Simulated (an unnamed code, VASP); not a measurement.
# SiC in two plane-wave programs, part 2 of 2

Aim: how closely do two programs agree when they are given the same cell, functional and k mesh? The cell is generated by rule, not measured, and may not be a known phase. The cell is taken from a series of runs on this material, whose earlier steps may have relaxed, scaled, displaced or heated it; both programs get it as it stands.

VASP 6.6.1 and the unnamed code.

So far: The starting structure; the unnamed code: zone-centre phonons, PBEsol.

### 3. VASP: zone-centre phonons, PBEsol

Level of this step: PBEsol; plane waves and PAW (C, Si); invented cell (VASP).

The same cell, functional, mesh and smearing now go to VASP, with its own data sets.

Lines of VASP's logs that name or quote its potential files are left out.

Input file INCAR:

```
SYSTEM = SiC
PREC = Accurate
ENCUT = 600
EDIFF = 1E-08
NELM = 120
ISMEAR = 0
SIGMA = 0.02
LREAL = .FALSE.
ALGO = Normal
GGA = PS
NBANDS = 24
LORBIT = 11
LWAVE = .FALSE.
LCHARG = .FALSE.
ISIF = 2
IBRION = 8
LASPH = .TRUE.
GGA_COMPAT = .FALSE.
KPAR = 2
```

Input file POSCAR:

```
SiC
1.0
    4.1673297466     -0.5540867773      0.0000000000
   -0.5540867773      4.1673297466      0.0000000000
    0.0000000000      0.0000000000      4.9892923651
C Si
4 4
Direct
    0.0000000000      0.0000000000      0.0400389354
    0.5000000000      0.5000000000      0.0400389354
    0.2500000000      0.2500000000      0.2099610646
    0.7500000000      0.7500000000      0.2099610646
    0.5000000000      0.0000000000      0.4163981897
    0.0000000000      0.5000000000      0.4163981897
    0.7500000000      0.2500000000      0.8336018103
    0.2500000000      0.7500000000      0.8336018103
```

Input file KPOINTS:

```
Automatic mesh
0
Gamma
6 6 6
0 0 0
```

PAW data sets: C and Si (PBE family, release 64).

On the command line:

```bash
mpirun -np 2 vasp_std
```

Numbers of over 12 decimals in the logs are rounded to 6 here.

The program printed:

```text
[banner, memory and clock lines left out]
running    2 mpi-ranks, on    1 nodes
 distrk:  each k-point on    1 cores,    2 groups
 distr:  one band on    1 cores,    1 groups

 POSCAR found type information on POSCAR C Si
 POSCAR found :  2 types and       8 ions
|                                                                             |
|               ----> ADVICE to this user running VASP <----                  |
|                                                                             |
|     You enforced a specific xc type in the INCAR file but a different       |
|     [... a line on the potential file left out ...]
|     I HOPE YOU KNOW WHAT YOU ARE DOING!                                     |
|                                                                             |

 LDA part: xc-table for (Slater+PW92), standard interpolation
 POSCAR, INCAR and KPOINTS ok, starting setup
 FFT: planning ... GRIDC
 FFT: planning ... GRID_SOFT
 FFT: planning ... GRID
 WAVECAR not read
 entering main loop
       N       E                     dE             d eps       ncg     rms          rms(c)
DAV:   1     0.870413704622E+02    0.87041E+02   -0.15533E+04  2496   0.133E+03
DAV:   2    -0.528562009880E+02   -0.13990E+03   -0.12896E+03  3176   0.209E+02
DAV:   3    -0.610098077801E+02   -0.81536E+01   -0.79771E+01  3312   0.487E+01
DAV:   4    -0.611542754105E+02   -0.14447E+00   -0.14425E+00  3104   0.707E+00
DAV:   5    -0.611580679659E+02   -0.37926E-02   -0.37920E-02  3480   0.102E+00    0.126E+01
DAV:   6    -0.577771495760E+02    0.33809E+01   -0.86147E+00  2944   0.166E+01    0.678E+00
DAV:   7    -0.577457580252E+02    0.31392E-01   -0.19473E+00  3024   0.724E+00    0.317E+00
DAV:   8    -0.577010480214E+02    0.44710E-01   -0.70420E-02  3080   0.156E+00    0.108E+00
DAV:   9    -0.576949639873E+02    0.60840E-02   -0.14440E-02  3072   0.722E-01    0.144E-01
DAV:  10    -0.576950200917E+02   -0.56104E-04   -0.62215E-04  3168   0.145E-01    0.745E-02
DAV:  11    -0.576950290924E+02   -0.90008E-05   -0.57259E-05  3224   0.433E-02    0.196E-02
DAV:  12    -0.576950271767E+02    0.19157E-05   -0.12850E-05  3192   0.199E-02    0.809E-03
DAV:  13    -0.576950269978E+02    0.17894E-06   -0.93322E-07  3208   0.660E-03    0.199E-03
DAV:  14    -0.576950271062E+02   -0.10844E-06   -0.27864E-07  3200   0.267E-03    0.502E-04
DAV:  15    -0.576950271131E+02   -0.68508E-08   -0.12853E-08  2240   0.725E-04
   1 F= -.57695027E+02 E0= -.57694713E+02  d E =-.628460E-03
 Linear response reoptimize wavefunctions to high precision
DAV:   1    -0.576950271063E+02    0.67698E-08   -0.47152E-09  2392   0.375E-04
DAV:   2    -0.576950271064E+02   -0.55024E-10   -0.49373E-10  1952   0.133E-04
 Linear response DOF=           4
 Linear response progress:
  Degree of freedom:   1/  4
       N       E                     dE             d eps       ncg     rms          rms(c)
RMM:   1    -0.130725755747E+00   -0.13073E+00    0.12640E-01 13889   0.199E+00
RMM:   2    -0.123300789056E+00    0.74250E-02   -0.81654E-03  8532   0.539E-01    0.191E-01
RMM:   3    -0.123386029678E+00   -0.85241E-04   -0.20256E-03  8862   0.183E-01    0.974E-02
RMM:   4    -0.123799681550E+00   -0.41365E-03   -0.34401E-04  8945   0.791E-02    0.374E-02
RMM:   5    -0.124003342538E+00   -0.20366E-03   -0.36532E-05  9123   0.256E-02    0.101E-02
RMM:   6    -0.124004953983E+00   -0.16114E-05   -0.58677E-06  9166   0.651E-03    0.166E-03
RMM:   7    -0.123998366776E+00    0.65872E-05    0.16838E-07  9346   0.166E-03    0.526E-04
RMM:   8    -0.123998163593E+00    0.20318E-06   -0.36063E-07  9522   0.573E-04    0.125E-04
RMM:   9    -0.123997739109E+00    0.42448E-06   -0.16079E-07  9752   0.196E-04    0.361E-05
RMM:  10    -0.123997818348E+00   -0.79239E-07   -0.15009E-07  9911   0.121E-04    0.119E-05
RMM:  11    -0.123997809751E+00    0.85970E-08   -0.10810E-07 10067   0.930E-05    0.245E-06
RMM:  12    -0.123997809844E+00   -0.92754E-10   -0.19630E-07 10093   0.860E-05    0.711E-07
RMM:  13    -0.123997813366E+00   -0.35220E-08   -0.99625E-08  9120   0.839E-05    0.260E-07
 first order change of Fermi-energy   0.29807E-04
 force on displaced ion       1 direction 1 : -23.310  -7.746  -0.001
 Linear response progress:
  Degree of freedom:   2/  4
       N       E                     dE             d eps       ncg     rms          rms(c)
RMM:   1    -0.130989481273E+00   -0.13099E+00    0.82204E-02  5758   0.190E+00
RMM:   2    -0.123203825476E+00    0.77857E-02   -0.67455E-03  3969   0.450E-01    0.172E-01
RMM:   3    -0.123284925876E+00   -0.81100E-04   -0.11538E-03  4122   0.150E-01    0.916E-02
RMM:   4    -0.123624478121E+00   -0.33955E-03   -0.19486E-04  4053   0.666E-02    0.359E-02
RMM:   5    -0.123810527521E+00   -0.18605E-03   -0.26530E-05  4160   0.253E-02    0.898E-03
RMM:   6    -0.123793131356E+00    0.17396E-04   -0.26530E-06  4199   0.615E-03    0.159E-03
RMM:   7    -0.123786677336E+00    0.64540E-05   -0.34192E-08  4353   0.130E-03    0.506E-04
RMM:   8    -0.123785036682E+00    0.16407E-05    0.12278E-08  4373   0.495E-04    0.110E-04
RMM:   9    -0.123784996104E+00    0.40578E-07   -0.83728E-08  4545   0.157E-04    0.410E-05
RMM:  10    -0.123785082178E+00   -0.86074E-07   -0.24166E-08  4531   0.104E-04    0.740E-06
RMM:  11    -0.123785093286E+00   -0.11108E-07    0.58788E-08  4688   0.840E-05    0.276E-06
RMM:  12    -0.123785102781E+00   -0.94953E-08    0.59454E-09  4667   0.795E-05    0.792E-07
 first order change of Fermi-energy  -0.17282E+00
 force on displaced ion       1 direction 3 :   0.000  -0.000 -23.696
 Linear response progress:
  Degree of freedom:   3/  4
       N       E                     dE             d eps       ncg     rms          rms(c)
RMM:   1    -0.251763774380E-01   -0.25176E-01    0.16222E-02 15251   0.932E-01
RMM:   2    -0.209428626898E-01    0.42335E-02   -0.21034E-03  8518   0.286E-01    0.123E-01
RMM:   3    -0.208466981579E-01    0.96165E-04   -0.49762E-04  8706   0.926E-02    0.593E-02
RMM:   4    -0.209065676965E-01   -0.59870E-04   -0.51046E-05  9088   0.325E-02    0.247E-02
RMM:   5    -0.209339379616E-01   -0.27370E-04    0.38324E-06  9057   0.111E-02    0.564E-03
RMM:   6    -0.209377033965E-01   -0.37654E-05    0.16918E-06  9210   0.295E-03    0.155E-03
RMM:   7    -0.209347510600E-01    0.29523E-05    0.68792E-07  9329   0.116E-03    0.426E-04
RMM:   8    -0.209357853643E-01   -0.10343E-05    0.57565E-08  9417   0.331E-04    0.111E-04
RMM:   9    -0.209355129952E-01    0.27237E-06    0.25647E-07  9690   0.117E-04    0.179E-05
RMM:  10    -0.209354927534E-01    0.20242E-07    0.56446E-08  9860   0.635E-05    0.952E-06
RMM:  11    -0.209355047803E-01   -0.12027E-07    0.97384E-09 10000   0.473E-05    0.231E-06
RMM:  12    -0.209355048641E-01   -0.83759E-10    0.14575E-08  9891   0.411E-05    0.523E-07
 first order change of Fermi-energy  -0.86344E-05
 force on displaced ion       5 direction 1 : -11.903   3.143  -0.001
 Linear response progress:
  Degree of freedom:   4/  4
       N       E                     dE             d eps       ncg     rms          rms(c)
RMM:   1    -0.264887444810E-01   -0.26489E-01    0.15085E-02  6840   0.878E-01
RMM:   2    -0.229543121782E-01    0.35344E-02   -0.18312E-03  3921   0.248E-01    0.123E-01
RMM:   3    -0.228270598255E-01    0.12725E-03   -0.64560E-04  3987   0.961E-02    0.576E-02
RMM:   4    -0.228702968127E-01   -0.43237E-04   -0.45048E-05  4153   0.293E-02    0.279E-02
RMM:   5    -0.229108516872E-01   -0.40555E-04   -0.13326E-05  4112   0.142E-02    0.559E-03
RMM:   6    -0.229062606174E-01    0.45911E-05   -0.15325E-06  4242   0.384E-03    0.134E-03
RMM:   7    -0.229026907456E-01    0.35699E-05   -0.75254E-07  4301   0.970E-04    0.566E-04
RMM:   8    -0.229030252364E-01   -0.33449E-06   -0.85186E-08  4360   0.287E-04    0.110E-04
RMM:   9    -0.229029560271E-01    0.69209E-07   -0.23570E-08  4547   0.826E-05    0.263E-05
RMM:  10    -0.229029607163E-01   -0.46892E-08    0.65779E-08  4505   0.538E-05    0.597E-06
 first order change of Fermi-energy   0.25641E+00
 force on displaced ion       5 direction 3 :   0.000  -0.000 -13.928
 Linear response finished
```

Parts of OUTCAR (step 3):

```text
ion  position               nearest neighbor table
   1  0.000  0.000  0.040-   3 1.53   4 1.53   7 1.96   8 1.96
   2  0.500  0.500  0.040-   3 1.53   4 1.53   7 1.96   8 1.96
   3  0.250  0.250  0.210-   1 1.53   2 1.53   5 1.96   6 1.96
   4  0.750  0.750  0.210-   1 1.53   2 1.53   5 1.96   6 1.96
   5  0.500  0.000  0.416-   3 1.96   4 1.96   7 2.44   8 2.44   6 2.55   6 2.55
   6  0.000  0.500  0.416-   3 1.96   4 1.96   7 2.44   8 2.44   5 2.55   5 2.55
   7  0.750  0.250  0.834-   1 1.96   2 1.96   5 2.44   6 2.44   8 2.55   8 2.55
   8  0.250  0.750  0.834-   1 1.96   2 1.96   5 2.44   6 2.44   7 2.55   7 2.55

  LATTYP: Found a base centered orthorhombic cell.
 ALAT       =     5.1098972113
 B/A-ratio  =     1.3066977682
 C/A-ratio  =     0.9763977941

 Subroutine GETGRP returns: Found  8 space group operations
 (whereof  4 operations were pure point group operations)

The static configuration has the point symmetry C_2v.
 The point group associated with its full space group is D_2h.

 Found     52 irreducible k-points:

   k-points           NKPTS =     52   k-points in BZ     NKDIM =     52   number of bands    NBANDS=     24

   dimension x,y,z NGX =    36 NGY =   36 NGZ =   40
   dimension x,y,z NGXF=    72 NGYF=   72 NGZF=   80

   ENCUT  =  600.0 eV  44.10 Ry    6.64 a.u.   8.40  8.40  9.96*2*pi/ulx,y,z

   NELECT =      32.0000    total number of electrons

 k-points in reciprocal lattice and weights: Automatic mesh
   0.00000000  0.00000000  0.00000000       0.005
   0.16666667 -0.00000000  0.00000000       0.019
   0.33333333 -0.00000000  0.00000000       0.019
   0.50000000  0.00000000  0.00000000       0.009
   0.16666667  0.16666667  0.00000000       0.009
   0.33333333  0.16666667  0.00000000       0.019
   0.50000000  0.16666667  0.00000000       0.019
  -0.33333333  0.16666667  0.00000000       0.019
  -0.16666667  0.16666667  0.00000000       0.009
[...]
-0.33333333  0.33333333  0.50000000       0.009
   0.50000000  0.50000000  0.50000000       0.005

 average (electrostatic) potential at core
       1 -46.2937       2 -46.2937       3 -46.2937       4 -46.2937       5 -80.2764
       6 -80.2764       7 -80.2764       8 -80.2764

 Eigenvectors and eigenvalues of the dynamical matrix
 ----------------------------------------------------

   1 f  =   32.194908 THz   202.286573 2PiTHz 1073.906535 cm-1   133.147381 meV
             X         Y         Z           dx          dy          dz
      0.000000  0.000000  0.199766     0.353459    0.353459    0.000000
      1.806621  1.806621  0.199766     0.353459    0.353459   -0.000000
      0.903311  0.903311  1.047557    -0.353459   -0.353459    0.000000
      2.709932  2.709932  1.047557    -0.353459   -0.353459   -0.000000
      2.083665 -0.277043  2.077532     0.008169    0.008169   -0.000000
     -0.277043  2.083665  2.077532     0.008169    0.008169   -0.000000
      2.986976  0.626267  4.159083    -0.008169   -0.008169   -0.000000
      0.626267  2.986976  4.159083    -0.008169   -0.008169   -0.000000

   2 f  =   30.003854 THz   188.519771 2PiTHz 1000.820825 cm-1   124.085912 meV
             X         Y         Z           dx          dy          dz
      0.000000  0.000000  0.199766    -0.000000    0.000000   -0.499975
      1.806621  1.806621  0.199766     0.000000   -0.000000   -0.499975
      0.903311  0.903311  1.047557     0.000000   -0.000000    0.499975
      2.709932  2.709932  1.047557    -0.000000   -0.000000    0.499975
      2.083665 -0.277043  2.077532     0.000000    0.000000   -0.004975
     -0.277043  2.083665  2.077532    -0.000000   -0.000000   -0.004975
      2.986976  0.626267  4.159083    -0.000000   -0.000000    0.004975
      0.626267  2.986976  4.159083    -0.000000    0.000000    0.004975

   3 f  =   28.290527 THz   177.754627 2PiTHz  943.670420 cm-1   117.000168 meV
             X         Y         Z           dx          dy          dz
      0.000000  0.000000  0.199766    -0.414452   -0.414452    0.117484
      1.806621  1.806621  0.199766     0.414452    0.414452   -0.117484
      0.903311  0.903311  1.047557    -0.162401   -0.162401    0.299823
      2.709932  2.709932  1.047557     0.162401    0.162401   -0.299823
      2.083665 -0.277043  2.077532    -0.002479    0.002479    0.000000
     -0.277043  2.083665  2.077532     0.002479   -0.002479   -0.000000
      2.986976  0.626267  4.159083    -0.000971    0.000971    0.000000
      0.626267  2.986976  4.159083     0.000971   -0.000971    0.000000

   4 f  =   28.290527 THz   177.754627 2PiTHz  943.670420 cm-1   117.000168 meV
             X         Y         Z           dx          dy          dz
      0.000000  0.000000  0.199766    -0.162401   -0.162401   -0.299823
      1.806621  1.806621  0.199766     0.162401    0.162401    0.299823
      0.903311  0.903311  1.047557     0.414452    0.414452    0.117484
      2.709932  2.709932  1.047557    -0.414452   -0.414452   -0.117484
      2.083665 -0.277043  2.077532    -0.000971    0.000971    0.000000
     -0.277043  2.083665  2.077532     0.000971   -0.000971   -0.000000
      2.986976  0.626267  4.159083     0.002479   -0.002479    0.000000
      0.626267  2.986976  4.159083    -0.002479    0.002479    0.000000

   5 f  =   22.309988 THz   140.177791 2PiTHz  744.181107 cm-1    92.266656 meV
             X         Y         Z           dx          dy          dz
      0.000000  0.000000  0.199766    -0.327240    0.327240    0.000000
      1.806621  1.806621  0.199766    -0.327240    0.327240   -0.000000
      0.903311  0.903311  1.047557     0.327240   -0.327240    0.000000
      2.709932  2.709932  1.047557     0.327240   -0.327240   -0.000000
      2.083665 -0.277043  2.077532    -0.133844    0.133844    0.000000
     -0.277043  2.083665  2.077532    -0.133844    0.133844    0.000000
      2.986976  0.626267  4.159083     0.133844   -0.133844    0.000000
      0.626267  2.986976  4.159083     0.133844   -0.133844   -0.000000

   6 f  =   19.306402 THz   121.305700 2PiTHz  643.992245 cm-1    79.844826 meV
             X         Y         Z           dx          dy          dz
      0.000000  0.000000  0.199766    -0.090669   -0.090669    0.532502
      1.806621  1.806621  0.199766     0.090669    0.090669   -0.532502
      0.903311  0.903311  1.047557     0.193572    0.193572   -0.249423
      2.709932  2.709932  1.047557    -0.193572   -0.193572    0.249423
      2.083665 -0.277043  2.077532     0.075192   -0.075192    0.000000
     -0.277043  2.083665  2.077532    -0.075192    0.075192   -0.000000
      2.986976  0.626267  4.159083    -0.160531    0.160531   -0.000000
      0.626267  2.986976  4.159083     0.160531   -0.160531    0.000000

   7 f  =   19.306402 THz   121.305700 2PiTHz  643.992245 cm-1    79.844826 meV
             X         Y         Z           dx          dy          dz
      0.000000  0.000000  0.199766    -0.193572   -0.193572   -0.249423
      1.806621  1.806621  0.199766     0.193572    0.193572    0.249423
      0.903311  0.903311  1.047557    -0.090669   -0.090669   -0.532502
      2.709932  2.709932  1.047557     0.090669    0.090669    0.532502
      2.083665 -0.277043  2.077532     0.160531   -0.160531    0.000000
     -0.277043  2.083665  2.077532    -0.160531    0.160531   -0.000000
      2.986976  0.626267  4.159083     0.075192   -0.075192   -0.000000
      0.626267  2.986976  4.159083    -0.075192    0.075192   -0.000000

   8 f  =   18.114747 THz   113.818312 2PiTHz  604.242920 cm-1    74.916540 meV
             X         Y         Z           dx          dy          dz
      0.000000  0.000000  0.199766     0.295707   -0.295707    0.000000
      1.806621  1.806621  0.199766     0.295707   -0.295707   -0.000000
      0.903311  0.903311  1.047557     0.295707   -0.295707    0.000000
      2.709932  2.709932  1.047557     0.295707   -0.295707   -0.000000
      2.083665 -0.277043  2.077532    -0.193797    0.193797   -0.000000
     -0.277043  2.083665  2.077532    -0.193797    0.193797   -0.000000
      2.986976  0.626267  4.159083    -0.193797    0.193797   -0.000000
      0.626267  2.986976  4.159083    -0.193797    0.193797    0.000000

   9 f  =   17.634394 THz   110.800164 2PiTHz  588.220062 cm-1    72.929960 meV
             X         Y         Z           dx          dy          dz
      0.000000  0.000000  0.199766     0.024947   -0.024947    0.000000
      1.806621  1.806621  0.199766    -0.024947    0.024947   -0.000000
      0.903311  0.903311  1.047557     0.490749   -0.490749    0.000000
      2.709932  2.709932  1.047557    -0.490749    0.490749   -0.000000
      2.083665 -0.277043  2.077532    -0.002988   -0.002988   -0.100665
     -0.277043  2.083665  2.077532     0.002988    0.002988    0.100665
      2.986976  0.626267  4.159083    -0.058772   -0.058772   -0.005117
      0.626267  2.986976  4.159083     0.058772    0.058772    0.005117

  10 f  =   17.634394 THz   110.800164 2PiTHz  588.220062 cm-1    72.929960 meV
             X         Y         Z           dx          dy          dz
      0.000000  0.000000  0.199766     0.490749   -0.490749   -0.000000
      1.806621  1.806621  0.199766    -0.490749    0.490749    0.000000
      0.903311  0.903311  1.047557    -0.024947    0.024947   -0.000000
      2.709932  2.709932  1.047557     0.024947   -0.024947    0.000000
      2.083665 -0.277043  2.077532    -0.058772   -0.058772    0.005117
     -0.277043  2.083665  2.077532     0.058772    0.058772   -0.005117
      2.986976  0.626267  4.159083     0.002988    0.002988   -0.100665
      0.626267  2.986976  4.159083    -0.002988   -0.002988    0.100665

  11 f  =   14.934529 THz    93.836412 2PiTHz  498.162258 cm-1    61.764220 meV
             X         Y         Z           dx          dy          dz
      0.000000  0.000000  0.199766    -0.000000    0.000000   -0.418470
      1.806621  1.806621  0.199766     0.000000   -0.000000   -0.418470
      0.903311  0.903311  1.047557     0.000000   -0.000000   -0.418470
      2.709932  2.709932  1.047557     0.000000   -0.000000   -0.418470
    [... 145 further lines ...]
      2.986976  0.626267  4.159083     0.295707   -0.295707    0.000000
      0.626267  2.986976  4.159083     0.295707   -0.295707    0.000000

 ELASTIC MODULI CONTR FROM IONIC RELAXATION (kBar)
 Direction    XX          YY          ZZ          XY          YZ          ZX
 --------------------------------------------------------------------------------
 XX         -66.4916    -66.4916      0.2186    150.1958      0.0000     -0.0000
 YY         -66.4916    -66.4916      0.2186    150.1958      0.0000     -0.0000
 ZZ           0.2186      0.2186   -743.1470    134.4369      0.0000      0.0000
 XY         150.1958    150.1958    134.4369   -363.7720     -0.0000      0.0000
 YZ           0.0000      0.0000      0.0000     -0.0000  -1832.3875   -170.1453
 ZX          -0.0000     -0.0000      0.0000      0.0000   -170.1453  -1777.3878
 --------------------------------------------------------------------------------
```

### 4. Side by side

Known differences besides the potentials themselves: the cutoff is 420 eV in the unnamed code and 600 eV in VASP; the unnamed code makes its cores anew for this functional, VASP keeps those of its PBE data sets. Total energies have different zeros and are not compared.

Compared:

```csv
quantity,unnamed code,VASP,difference
optical mode 1 to 2 (cm⁻¹),195.0,196.8,-0.89 %
optical mode 3 (cm⁻¹),221.0,223.6,-1.19 %
optical mode 4 (cm⁻¹),242.9,243.2,-0.13 %
optical mode 5 (cm⁻¹),358.3,358.0,+0.09 %
optical mode 6 to 7 (cm⁻¹),369.0,369.4,-0.11 %
optical mode 8 (cm⁻¹),444.6,444.9,-0.07 %
optical mode 9 to 10 (cm⁻¹),456.5,457.8,-0.28 %
optical mode 11 (cm⁻¹),496.8,498.2,-0.28 %
optical mode 12 to 13 (cm⁻¹),587.8,588.2,-0.08 %
optical mode 14 (cm⁻¹),601.4,604.2,-0.47 %
optical mode 15 to 16 (cm⁻¹),644.1,644.0,+0.02 %
optical mode 17 (cm⁻¹),744.0,744.2,-0.03 %
optical mode 18 to 19 (cm⁻¹),935.8,943.7,-0.84 %
optical mode 20 (cm⁻¹),998.3,1000.8,-0.25 %
optical mode 21 (cm⁻¹),1062.4,1073.9,-1.07 %
```

Modes are paired by rising frequency, not by their patterns, so a pair may set unlike modes beside each other; they are those without the splitting of longitudinal modes.

### 5. Outcome

* r.m.s. difference of the optical zone-centre modes, each program's sorted by frequency (zone-centre phonons, PBEsol): 3.7 cm⁻¹
* difference in optical mode 3 (zone-centre phonons, PBEsol): -1.2 %

In words: The r.m.s. difference of the optical zone-centre modes, each program's sorted by frequency is 3.7 cm⁻¹ (zone-centre phonons, PBEsol). Among the rows given in per cent, the largest difference of the zone-centre phonons, PBEsol pair is in optical mode 3, -1.2 %. Such differences can come from data sets, numerical settings and the points named under the comparisons, not from the functional's error against experiment.

[Lines on the potential files, build, host, timing and source positions are cut from VASP's logs without a mark.]

[Logs are printed without paths, hosts, clocks, repeated set-up lines and the standing remarks that a program may print on its own settings, such as how far it seeks lower states.]

[Hosts, paths, dates, database ids (printed as entryN), source tags and the programs' standing remarks are cut or masked in the printed files.]

[VASP runs that did not converge can be left out without a line of their own.]
